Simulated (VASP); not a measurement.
**GW on SnTe**

Wanted: how far GW moves the Kohn-Sham levels of SnTe. The cell is of the rock-salt type, one of the forms listed for this formula. The start is a cell from a database of measured crystal structures.

Calculated with VASP 6.6.1; LDA, spin-orbit coupling; plane waves and PAW (Te_GW, Sn_d_GW), in the first sound run; inputs show where later runs differ.

The database entry behind the starting cell differs from later determinations by our own check (about 0.3 % short), so it need not match the best structure at ambient conditions.

### Step 1. Starting point

Symmetry: Fm-3m, No. 225, cubic system. Conventional cell: a = 6.302 Å, b = 6.302 Å, c = 6.302 Å, α = 90.00°, β = 90.00°, γ = 90.00°. Nearest to Te lie 6 Sn at 3.15 Å. Nearest to Sn lie 6 Te at 3.15 Å. Farther neighbours and most contacts between anions are not listed.

As a file:

```cif
data_structure
_symmetry_space_group_name_H-M 'Fm-3m'
_symmetry_Int_Tables_number 225
_cell_length_a 6.3017
_cell_length_b 6.3017
_cell_length_c 6.3017
_cell_angle_alpha 90.000
_cell_angle_beta 90.000
_cell_angle_gamma 90.000
_cell_volume 250.25
loop_
_atom_site_label
_atom_site_type_symbol
_atom_site_symmetry_multiplicity
_atom_site_Wyckoff_symbol
_atom_site_fract_x
_atom_site_fract_y
_atom_site_fract_z
_atom_site_occupancy
Te1 Te 4 b 0.50000 0.00000 0.00000 1
Sn1 Sn 4 a 0.00000 0.00000 0.00000 1
```

### Step 2. Ground state

The orbitals come from a self-consistent LDA run with a tight EDIFF and a narrow smearing. KPOINTS_OPT adds the bands along a path, which shows whether the mesh holds the band edges.

INCAR reads:

```
SYSTEM = SnTe
PREC = Accurate
ENCUT = 300
EDIFF = 1E-08
NELM = 100
ISMEAR = 0
SIGMA = 0.01
LREAL = .FALSE.
ALGO = Normal
GGA = CA
LNONCOLLINEAR = .TRUE.
MAGMOM = 0 0 0 0 0 0
NBANDS = 32
GGA_COMPAT = .FALSE.
LASPH = .TRUE.
LSORBIT = .TRUE.
LORBIT = 11
LWAVE = .TRUE.
LCHARG = .FALSE.
KPAR = 8
```

POSCAR reads:

```
SnTe
1.0
    0.0000000000      3.1508500000      3.1508500000
    3.1508500000      0.0000000000      3.1508500000
    3.1508500000      3.1508500000      0.0000000000
Te Sn
1 1
Direct
    0.5000000000      0.5000000000      0.5000000000
    0.0000000000      0.0000000000      0.0000000000
```

KPOINTS reads:

```
Automatic mesh
0
Gamma
4 4 4
0 0 0
```

KPOINTS_OPT reads:

```
Line mode
12
Line-mode
Reciprocal
  0.00000000   0.00000000   0.00000000 GAMMA
  0.50000000   0.00000000   0.50000000 X

  0.50000000   0.00000000   0.50000000 X
  0.50000000   0.25000000   0.75000000 W

  0.50000000   0.25000000   0.75000000 W
  0.37500000   0.37500000   0.75000000 K

  0.37500000   0.37500000   0.75000000 K
  0.00000000   0.00000000   0.00000000 GAMMA

  0.00000000   0.00000000   0.00000000 GAMMA
  0.50000000   0.50000000   0.50000000 L

  0.50000000   0.50000000   0.50000000 L
  0.62500000   0.25000000   0.62500000 U

  0.62500000   0.25000000   0.62500000 U
  0.50000000   0.25000000   0.75000000 W

  0.50000000   0.25000000   0.75000000 W
  0.50000000   0.50000000   0.50000000 L

  0.50000000   0.50000000   0.50000000 L
  0.37500000   0.37500000   0.75000000 K

  0.62500000   0.25000000   0.62500000 U
  0.50000000   0.00000000   0.50000000 X
```

The projector-augmented-wave data sets are Te_GW and Sn_d_GW (LDA family, release 64).

The run is started by

```sh
$ mpirun -np 8 vasp_ncl
```

Log:

```text
[banner, memory and clock lines left out]
running    8 mpi-ranks, on    1 nodes
 distrk:  each k-point on    1 cores,    8 groups
 distr:  one band on    1 cores,    1 groups

 POSCAR found type information on POSCAR TeSn
 POSCAR found :  2 types and       2 ions
|                                                                             |
|           W    W    AA    RRRRR   N    N  II  N    N   GGGG   !!!           |
|           W    W   A  A   R    R  NN   N  II  NN   N  G    G  !!!           |
|           W    W  A    A  R    R  N N  N  II  N N  N  G       !!!           |
|           W WW W  AAAAAA  RRRRR   N  N N  II  N  N N  G  GGG   !            |
|           WW  WW  A    A  R   R   N   NN  II  N   NN  G    G                |
|           W    W  A    A  R    R  N    N  II  N    N   GGGG   !!!           |
|                                                                             |
|     For optimal performance we recommend to set                             |
|       NCORE = 2 up to number-of-cores-per-socket                            |
|     NCORE specifies how many cores store one orbital (NPAR=cpu/NCORE).      |
|     This setting can greatly improve the performance of VASP for DFT.       |
|     The default, NCORE=1 might be grossly inefficient on modern             |
|     multi-core architectures or massively parallel machines. Do your        |
|     Unfortunately you need to use the default for GW and RPA                |
|     calculations (for HF NCORE is supported but not extensively tested      |
|     yet).                                                                   |
|                                                                             |

 LDA part: xc-table for (Slater(with rela. corr.)+CA(PZ))
 , standard interpolation
 POSCAR, INCAR and KPOINTS ok, starting setup
 FFT: planning ... GRIDC
 FFT: planning ... GRID_SOFT
 FFT: planning ... GRID
 WAVECAR not read
 entering main loop
       N       E                     dE             d eps       ncg     rms          rms(c)
DAV:   1     0.141053144304E+03    0.14105E+03   -0.56429E+03   824   0.357E+03
DAV:   2     0.662818604223E+01   -0.13442E+03   -0.12791E+03  1024   0.770E+02
DAV:   3    -0.848568411408E+01   -0.15114E+02   -0.15007E+02   904   0.138E+02
DAV:   4    -0.905388225085E+01   -0.56820E+00   -0.56773E+00   776   0.255E+01
DAV:   5    -0.908430001043E+01   -0.30418E-01   -0.30406E-01   832   0.100E+01    0.216E+00
DAV:   6    -0.903344887764E+01    0.50851E-01   -0.11187E-01   920   0.614E+00    0.127E+00
DAV:   7    -0.902861813900E+01    0.48307E-02   -0.31131E-02   888   0.165E+00    0.542E-01
DAV:   8    -0.902811343097E+01    0.50471E-03   -0.42410E-03   760   0.177E+00    0.201E-01
DAV:   9    -0.902807287094E+01    0.40560E-04   -0.16439E-04   888   0.319E-01    0.360E-02
DAV:  10    -0.902805377779E+01    0.19093E-04   -0.19134E-04   744   0.483E-01    0.128E-02
DAV:  11    -0.902805024089E+01    0.35369E-05   -0.34226E-05   896   0.897E-02    0.301E-03
DAV:  12    -0.902805021460E+01    0.26290E-07   -0.19074E-06   760   0.223E-02    0.116E-03
DAV:  13    -0.902805022756E+01   -0.12959E-07   -0.14789E-07   720   0.417E-03    0.368E-04
DAV:  14    -0.902805022837E+01   -0.81081E-09   -0.51500E-09   464   0.130E-03
   1 F= -.90280502E+01 E0= -.90280502E+01  d E =-.506133E-25  mag=    -0.0000     0.0000     0.0000
 Start KPOINTS_OPT (optional k-point list driver)
k-point batch [1-8\120]
       N       E                     dE             ncg
DAV:   1    -0.321071322199E+02   -0.83411E+03      832
DAV:   2    -0.109975896939E+04   -0.10677E+04     1024
DAV:   3    -0.122817572476E+04   -0.12842E+03      880
DAV:   4    -0.123479751972E+04   -0.66218E+01      776
DAV:   5    -0.123517220330E+04   -0.37468E+00      864
DAV:   6    -0.123520008627E+04   -0.27883E-01      816
DAV:   7    -0.123520101587E+04   -0.92960E-03      800
DAV:   8    -0.123520110595E+04   -0.90083E-04      776
DAV:   9    -0.123520111776E+04   -0.11812E-04      792
DAV:  10    -0.123520111796E+04   -0.19464E-06      752
DAV:  11    -0.123520111798E+04   -0.19820E-07      632
DAV:  12    -0.123520111798E+04   -0.25102E-09      424
[...]
k-point batch [113-120\120]
       N       E                     dE             ncg
DAV:   1    -0.562231623932E+02   -0.39640E+04      784
DAV:   2    -0.118804065650E+04   -0.11318E+04     1024
DAV:   3    -0.131556600463E+04   -0.12753E+03      968
DAV:   4    -0.132006156260E+04   -0.44956E+01      856
DAV:   5    -0.132024858347E+04   -0.18702E+00      872
DAV:   6    -0.132026354898E+04   -0.14966E-01      880
DAV:   7    -0.132026431671E+04   -0.76773E-03      824
DAV:   8    -0.132026434952E+04   -0.32811E-04      848
DAV:   9    -0.132026435113E+04   -0.16075E-05      824
DAV:  10    -0.132026435118E+04   -0.54716E-07      840
DAV:  11    -0.132026435118E+04   -0.27890E-08      600
 writing wavefunctions
```

The job ended after 50 s (8 MPI ranks of AMD EPYC 7R43, shared host; peak memory 1.6 GiB; 6.5 min of CPU time).

The logs omit lines about the potential files and the build; timing stands in the text.

OUTCAR, selected parts (step 2):

```text
ion  position               nearest neighbor table
   1  0.500  0.500  0.500-   2 3.15   2 3.15   2 3.15   2 3.15   2 3.15   2 3.15
   2  0.000  0.000  0.000-   1 3.15   1 3.15   1 3.15   1 3.15   1 3.15   1 3.15

  LATTYP: Found a face centered cubic cell.
 ALAT       =     6.3017000000

 Subroutine GETGRP returns: Found 48 space group operations
 (whereof 48 operations were pure point group operations)

The static configuration has the point symmetry O_h .

 Found      8 irreducible k-points:

   k-points           NKPTS =      8   k-points in BZ     NKDIM =      8   number of bands    NBANDS=     32

   dimension x,y,z NGX =    28 NGY =   28 NGZ =   28
   dimension x,y,z NGXF=    56 NGYF=   56 NGZF=   56

   ENCUT  =  300.0 eV  22.05 Ry    4.70 a.u.   6.29  6.29  6.29*2*pi/ulx,y,z

   NELECT =      20.0000    total number of electrons

 k-points in reciprocal lattice and weights: Automatic mesh
   0.00000000  0.00000000  0.00000000       0.016
   0.25000000  0.00000000  0.00000000       0.125
   0.50000000  0.00000000  0.00000000       0.062
   0.25000000  0.25000000  0.00000000       0.094
   0.50000000  0.25000000  0.00000000       0.375
  -0.25000000  0.25000000  0.00000000       0.188
   0.50000000  0.50000000  0.00000000       0.047
  -0.25000000  0.50000000  0.25000000       0.094

 average (electrostatic) potential at core
       1 -89.7769       2 -75.8206

 E-fermi :   5.5951

 k-point     1 :       0.0000    0.0000    0.0000
  band No.  band energies     occupation
    ...
     16       2.9881      1.00000
     17       3.8335      1.00000
     18       3.8335      1.00000
     19       3.8335      1.00000
     20       3.8335      1.00000
     21       8.3885      0.00000
     22       8.3885      0.00000
     23       9.2622      0.00000
     24       9.2622      0.00000
     25       9.2622      0.00000
    ...

 k-point     2 :       0.2500    0.0000    0.0000
  band No.  band energies     occupation
    ...
     16       3.3138      1.00000
     17       3.9351      1.00000
     18       3.9351      1.00000
     19       4.7735      1.00000
     20       4.7735      1.00000
     21       6.8490      0.00000
     22       6.8490      0.00000
     23       7.4422      0.00000
     24       7.4422      0.00000
     25       7.4481      0.00000
    ...

 k-point     3 :       0.5000    0.0000    0.0000
  band No.  band energies     occupation
    ...
     16       3.5755      1.00000
     17       4.1753      1.00000
     18       4.1753      1.00000
     19       5.5242      1.00000
     20       5.5242      1.00000
     21       5.7978      0.00000
     22       5.7978      0.00000
     23       5.9723      0.00000
     24       5.9723      0.00000
     25       6.2099      0.00000
    ...

  Total       -1.0347070     -1.0347070     -1.0347070      0.0000000      0.0000000      0.0000000
  in kB      -26.4981035    -26.4981035    -26.4981035      0.0000000      0.0000000      0.0000000
  external PRESSURE =     -26.4981035 kB  Pullay stress =       0.0000000 kB

  energy-cutoff  :      300.00
  volume of cell :       62.56
      direct lattice vectors                 reciprocal lattice vectors
     0.000000000  3.150850000  3.150850000    -0.158687338  0.158687338  0.158687338
     3.150850000  0.000000000  3.150850000     0.158687338 -0.158687338  0.158687338
     3.150850000  3.150850000  0.000000000     0.158687338  0.158687338 -0.158687338

 POSITION                                       TOTAL-FORCE (eV/Angst)
 -----------------------------------------------------------------------------------
      3.15085      3.15085      3.15085        -0.000000     -0.000000     -0.000000
      0.00000      0.00000      0.00000         0.000000      0.000000      0.000000
 -----------------------------------------------------------------------------------
    total drift:                               -0.000000      0.000000      0.000000

  FREE ENERGIE OF THE ION-ELECTRON SYSTEM (eV)
  ---------------------------------------------------
  free  energy   TOTEN  =        -9.0280502284 eV

  energy  without entropy=       -9.0280502284  energy(sigma->0) =       -9.02805023

 Spin-Orbit-Coupling matrix elements
 Ion:    1  E_soc:     -0.2659441
 Ion:    2  E_soc:     -0.1689278

 total charge
# of ion       s       p       d       f       tot
--------------------------------------------------
    1        1.634   2.482   0.061   0.000   4.176
    2        1.351   0.750  10.039   0.010  12.150
--------------------------------------------------
tot          2.985   3.232  10.099   0.010  16.326

 magnetization (x)
# of ion       s       p       d       f       tot
--------------------------------------------------
    1        0.000  -0.000  -0.000   0.000  -0.000
    2       -0.000   0.000   0.000  -0.000  -0.000
--------------------------------------------------
tot         -0.000  -0.000   0.000  -0.000  -0.000

 magnetization (y)
# of ion       s       p       d       f       tot
--------------------------------------------------
    1       -0.000   0.000   0.000   0.000  -0.000
    2        0.000   0.000   0.000  -0.000   0.000
--------------------------------------------------
tot          0.000   0.000   0.000  -0.000   0.000

 magnetization (z)
# of ion       s       p       d       f       tot
--------------------------------------------------
    1        0.000  -0.000  -0.000   0.000   0.000
    2        0.000   0.000   0.000   0.000   0.000
--------------------------------------------------
tot          0.000  -0.000   0.000   0.000   0.000

[... 3 further parts left out ...]
```

LASPH is switched on together with spin-orbit coupling, so the change from the scalar run holds both.

Numbers from this step:

| Quantity | Value |
| --- | --- |
| free energy (TOTEN) | -9.028 eV |
| Fermi energy | 5.595 eV |
| pressure | -2.650 GPa |
| least gap on mesh and path | 0.2271 eV |
| least direct gap on mesh and path | 0.2735 eV |

The spin moment in the PAW sphere vanishes on all atoms.

On-site spin-orbit energy by atom:

```csv
atom,on-site spin-orbit energy (eV)
Te1,-0.266
Sn2,-0.169
```

The highest empty bands on the path are converged less tightly, to about 0.1 eV. The electronic bands at the labelled points (eV, zero at the valence-band top; v1 is the highest filled band, c1 the lowest empty one):

```csv
point,v4,v3,v2,v1,c1,c2,c3,c4
Γ,-1.69,-1.69,-1.69,-1.69,2.86,2.86,3.74,3.74
0.45 of the way,-2.53,-2.53,-1.44,-1.44,1.72,1.72,3.35,3.35
X,-3.79,-3.79,-3.35,-3.35,2.37,2.37,4.61,4.61
0.45 of the way,-3.92,-3.92,-2.56,-2.56,2.99,2.99,3.35,3.35
W,-4.58,-4.58,-0.67,-0.67,0.96,0.96,4.66,4.66
0.55 of the way,-3.92,-3.92,-1.58,-1.58,1.91,1.91,3.96,3.96
K,-3.14,-3.14,-2.50,-2.50,2.92,2.92,3.42,3.42
0.45 of the way,-1.51,-1.51,-0.21,-0.21,0.60,0.60,0.95,0.95
Γ,-1.69,-1.69,-1.69,-1.69,2.86,2.86,3.74,3.74
0.45 of the way,-1.61,-1.61,-0.85,-0.85,1.50,1.50,2.11,2.11
L,-1.35,-1.35,0.00,0.00,0.27,0.27,0.45,0.45
0.45 of the way,-2.28,-2.28,-1.35,-1.35,1.31,1.31,1.70,1.70
U,-3.14,-3.14,-2.50,-2.50,2.92,2.92,3.42,3.42
0.55 of the way,-4.09,-4.09,-1.36,-1.36,1.68,1.68,4.07,4.07
W,-4.58,-4.58,-0.67,-0.67,0.96,0.96,4.66,4.66
0.45 of the way,-3.41,-3.41,-0.77,-0.77,0.67,0.67,3.36,3.36
L,-1.35,-1.35,0.00,0.00,0.27,0.27,0.45,0.45
0.45 of the way,-2.28,-2.28,-1.35,-1.35,1.31,1.31,1.70,1.70
K,-3.14,-3.14,-2.50,-2.50,2.92,2.92,3.42,3.42
jump to U,-3.14,-3.14,-2.50,-2.50,2.92,2.92,3.42,3.42
0.45 of the way,-3.55,-3.55,-3.06,-3.06,2.83,2.83,4.04,4.04
X,-3.79,-3.79,-3.35,-3.35,2.37,2.37,4.61,4.61
```

Of the projections kept (Te, Sn), the largest for each band there; the rest of the weight can lie on other orbitals:

```csv
point,v4,v3,v2,v1,c1,c2,c3,c4
Γ,Te 0.79,Te 0.79,Te 0.79,Te 0.79,Sn 0.73,Sn 0.73,Sn 0.71,Sn 0.71
X,Te 0.72,Te 0.72,Te 0.71,Te 0.71,Te 0.55,Te 0.55,Sn 0.54,Sn 0.54
W,Te 0.65,Te 0.65,Te 0.77,Te 0.77,Sn 0.81,Sn 0.81,Te 0.78,Te 0.78
K,Te 0.71,Te 0.71,Te 0.56,Te 0.56,Te 0.50,Te 0.50,Te 0.57,Te 0.57
Γ,Te 0.79,Te 0.79,Te 0.79,Te 0.79,Sn 0.73,Sn 0.73,Sn 0.71,Sn 0.71
L,Te 0.93,Te 0.93,Sn 0.69,Sn 0.69,Te 0.52,Te 0.52,Sn 0.80,Sn 0.80
```

The cell has a gap of 0.227 eV on mesh and path and a pressure of -2.6 GPa, which holds the misfit of the given cell and coordinates with this functional, and any error of cutoff, mesh and data sets.

### Step 3. Empty bands, SOC yes, program vasp ncl

ALGO = Exact makes the empty bands from the converged ground state in one step. LOPTICS writes the k-derivatives of the orbitals (WAVEDER), which give the long-wavelength limit of the screening.

INCAR reads:

```
SYSTEM = SnTe
PREC = Accurate
ENCUT = 300
ISMEAR = 0
SIGMA = 0.01
LREAL = .FALSE.
GGA = CA
LNONCOLLINEAR = .TRUE.
MAGMOM = 0 0 0 0 0 0
NBANDS = 376
GGA_COMPAT = .FALSE.
LASPH = .TRUE.
LSORBIT = .TRUE.
ALGO = Exact
NELM = 1
LWAVE = .TRUE.
LCHARG = .FALSE.
LOPTICS = .TRUE.
NEDOS = 1000
CSHIFT = 0.1
```

POSCAR is that of step 2.

KPOINTS is that of step 2.

The run is started by

```sh
$ mpirun -np 8 vasp_ncl
```

Log:

```text
[banner, memory and clock lines left out]
running    8 mpi-ranks, on    1 nodes
 distrk:  each k-point on    8 cores,    1 groups
 distr:  one band on    1 cores,    8 groups

 POSCAR found type information on POSCAR TeSn
 POSCAR found :  2 types and       2 ions
 [... a notice as in an earlier step ...]

 LDA part: xc-table for (Slater(with rela. corr.)+CA(PZ))
 , standard interpolation
 found WAVECAR, reading the header
  number of bands has changed, file:    32 present:   376
  trying to continue reading WAVECAR, but it might fail
 POSCAR, INCAR and KPOINTS ok, starting setup
 FFT: planning ... GRIDC
 FFT: planning ... GRID_SOFT
 FFT: planning ... GRID
 reading WAVECAR
 random initialization beyond band           32
 the WAVECAR file was read successfully
 initial charge from wavefunction
 entering main loop
       N       E                     dE             d eps       ncg     rms          rms(c)
DIA:   1    -0.902805023096E+01   -0.90281E+01    0.00000E+00     0   0.000E+00
   1 F= -.90280502E+01 E0= -.90280502E+01  d E =-.426032E-21  mag=    -0.0000     0.0000     0.0000
 writing wavefunctions
 optical routines
 imaginary and real dielectric function
 recalculating local potential from charge density
 direction            1
 direction            2
 direction            3
```

Wall time 16 s (8 MPI ranks); peak memory 1.4 GiB.

From OUTCAR (step 3):

```text
The static configuration has the point symmetry O_h .

 Found      8 irreducible k-points:

   k-points           NKPTS =      8   k-points in BZ     NKDIM =      8   number of bands    NBANDS=    376

   NELECT =      20.0000    total number of electrons

 E-fermi :   5.5884

 k-point     3 :       0.5000    0.0000    0.0000
  band No.  band energies     occupation
    ...
     16       3.5755      1.00000
     17       4.1753      1.00000
     18       4.1753      1.00000
     19       5.5242      1.00000
     20       5.5242      1.00000
     21       5.7977      0.00000
     22       5.7977      0.00000
     23       5.9723      0.00000
     24       5.9723      0.00000
     25       6.2099      0.00000
    ...

 k-point     4 :       0.2500    0.2500    0.0000
  band No.  band energies     occupation
    ...
     16       2.3642      1.00000
     17       2.8828      1.00000
     18       2.8828      1.00000
     19       3.6463      1.00000
     20       3.6463      1.00000
     21       7.6850      0.00000
     22       7.6850      0.00000
     23       8.7230      0.00000
     24       8.7230      0.00000
     25       9.1879      0.00000
    ...

  Total       -1.0335680     -1.0335680     -1.0335680     -0.0000000     -0.0000000      0.0000000
  in kB      -26.4689338    -26.4689338    -26.4689338     -0.0000000     -0.0000000      0.0000000
  external PRESSURE =     -26.4689338 kB  Pullay stress =       0.0000000 kB

 POSITION                                       TOTAL-FORCE (eV/Angst)
 -----------------------------------------------------------------------------------
      3.15085      3.15085      3.15085         0.000000     -0.000000      0.000000
      0.00000      0.00000      0.00000         0.000000      0.000000      0.000000
 -----------------------------------------------------------------------------------
    total drift:                               -0.000000      0.000000      0.000000

  FREE ENERGIE OF THE ION-ELECTRON SYSTEM (eV)
  ---------------------------------------------------
  free  energy   TOTEN  =        -9.0280502310 eV

  energy  without entropy=       -9.0280502310  energy(sigma->0) =       -9.02805023

 plasma frequency squared (from intraband transitions) (eV^2)
  --------------------------------------------------------------------------------------
       0.000       0.000      -0.000
       0.000       0.000       0.000
      -0.000       0.000       0.000

 Spin-Orbit-Coupling matrix elements
 Ion:    1  E_soc:     -0.2659453
 Ion:    2  E_soc:     -0.1689276

[... 9 parts as in an earlier step ...]

[... 3 further parts left out ...]
```

The gap is read on the k-mesh alone, so it is an upper bound where the band edges lie off the mesh.

A gap read on the k-mesh alone can miss the band edges.

Numbers from this step:

| Quantity | Value |
| --- | --- |
| gap on the k-mesh | 0.2735 eV |
| least direct gap on the k-mesh | 0.2735 eV |

WAVECAR now holds 376 bands for 20 electrons. Its independent-particle dielectric tensor has xx, yy, zz = 309.7, 309.7, 309.7 on this mesh, which isn't tested for convergence in mesh or bands and lacks local fields. A value this large is set by the few k points at the smallest gap, and it enters the screening of any GW step.

(Part 1 of 3 ends here.)

[Lines on the potential files, build, host, timing and source positions are cut from VASP's logs without a mark.]

[Logs are printed without paths, hosts, clocks, repeated set-up lines and the standing remarks that a program may print on its own settings, such as how far it seeks lower states.]

[Hosts, paths, dates, database ids (printed as entryN), source tags and the programs' standing remarks are cut or masked in the printed files.]

[Pressures printed for these runs are not shown converged in the cutoff: they can be off by several GPa and have the wrong sign.]

[In band tables of VASP the shares of atoms and orbitals are scaled to a sum of 1 inside the atoms' spheres.]
